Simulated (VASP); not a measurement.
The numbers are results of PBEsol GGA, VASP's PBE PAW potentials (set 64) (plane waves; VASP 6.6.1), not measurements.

Gaps are without spin-orbit coupling.

Order these relaxed crystals by band gap, smallest first: BaTiO3, R3m (160); GaS, P6_3/mmc (194); WO3, P4/nmm (129); ZrS2, P-3m1 (164).

WO3, P4/nmm (129) (0.53 eV), ZrS2, P-3m1 (164) (0.76 eV), GaS, P6_3/mmc (194) (1.75 eV), BaTiO3, R3m (160) (2.30 eV)
